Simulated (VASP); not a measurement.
VASP runs on HfO2 (space group P4_2/nmc) share one base input (PBE GGA, plane waves, VASP's PBE PAW potentials (set 64)) and change the settings named in each case.

POSCAR:
```
HfO2
5.1237620
  0.6879574032   0.0000000000   0.0000000000
  0.0000000000   0.6879574032   0.0000000000
  0.0000000000   0.0000000000   1.0000000000
Hf O
2 4
Direct
  0.5000000000   0.5000000000   0.5000000000
  0.0000000000   0.0000000000   0.0000000000
  0.0000000000   0.5000000000   0.6972100000
  0.0000000000   0.5000000000   0.1972100000
  0.5000000000   0.0000000000   0.8027900000
  0.5000000000   0.0000000000   0.3027900000
```

INCAR:
```
SYSTEM = HfO2
PREC = Accurate; ENCUT = 400; LREAL = .False.
LASPH = .True.
EDIFF = 1E-6; NELM = 100; ALGO = Normal
LMAXMIX = 6
ISMEAR = -1; SIGMA = 0.01
GGA = PE
ISIF = 2
LWAVE = .False.; LCHARG = .False.
```

KPOINTS:
```
K-points
0
Gamma
8 8 5
```

POTCAR, in this order: Hf_pv O (PBE.64 set). Program: vasp_std.

```json
[
 {"change": "base run", "E(σ→0) (eV/atom)": "-10.1034", "pressure (GPa)": "8.43", "largest force (eV/Å)": "0.255"},
 {"change": "GGA removed, POTCAR Hf_pv O (LDA.64 set)", "E(σ→0) (eV/atom)": "-11.0532", "pressure (GPa)": "-6.03", "largest force (eV/Å)": "0.153"},
 {"change": "GGA_COMPAT = .FALSE., LNONCOLLINEAR = .TRUE., LSORBIT = .TRUE., MAGMOM = 0.0 0.0 0.0 0.0 0.0 0.0 0.0 0.0 0.0 0.0 0.0 0.0 0.0 0.0 0.0 0.0 0.0 0.0, program vasp_ncl", "E(σ→0) (eV/atom)": "-10.3119", "pressure (GPa)": "(withheld)", "largest force (eV/Å)": "(withheld)"},
 {"change": "KPOINTS 2×2×1 Γ-centred mesh", "E(σ→0) (eV/atom)": "-9.9425", "pressure (GPa)": "10.61", "largest force (eV/Å)": "0.066"},
 {"change": "LDAU = .TRUE., LDAUJ = 0 0, LDAUL = 2 -1, LDAUTYPE = 2, LDAUU = 5.0 0", "E(σ→0) (eV/atom)": "-9.0779", "pressure (GPa)": "(withheld)", "largest force (eV/Å)": "(withheld)"}
]
```

Problem. Some entries are withheld; supply them.

Solution. 
- LDAU = .TRUE., LDAUJ = 0 0, LDAUL = 2 -1, LDAUTYPE = 2, LDAUU = 5.0 0, pressure (GPa): 25.30
- LDAU = .TRUE., LDAUJ = 0 0, LDAUL = 2 -1, LDAUTYPE = 2, LDAUU = 5.0 0, largest force (eV/Å): 1.050
- GGA_COMPAT = .FALSE., LNONCOLLINEAR = .TRUE., LSORBIT = .TRUE., MAGMOM = 0.0 0.0 0.0 0.0 0.0 0.0 0.0 0.0 0.0 0.0 0.0 0.0 0.0 0.0 0.0 0.0 0.0 0.0, program vasp_ncl, pressure (GPa): 8.47
- GGA_COMPAT = .FALSE., LNONCOLLINEAR = .TRUE., LSORBIT = .TRUE., MAGMOM = 0.0 0.0 0.0 0.0 0.0 0.0 0.0 0.0 0.0 0.0 0.0 0.0 0.0 0.0 0.0 0.0 0.0 0.0, program vasp_ncl, largest force (eV/Å): 0.242

Energies of different potentials or functionals have different zeros.  Unless said otherwise, spin-orbit coupling is left out, though it shifts the bands of the heavy elements here. At 400 eV the pressure can carry a Pulay error.

Left out are runs that ran out of time, are held back, or changed the cell or the kind of run, fixed moments of cells without a moment, rows past the twelfth, gaps on odd meshes, pressures of charged cells and columns that move by less than the noise.

The structure comes from a computed database's HfO2 entry; how it stands against other phases isn't given here. The cell was not relaxed at this level, forces remain on its atoms, its lattice was scaled by up to 2.5 %.
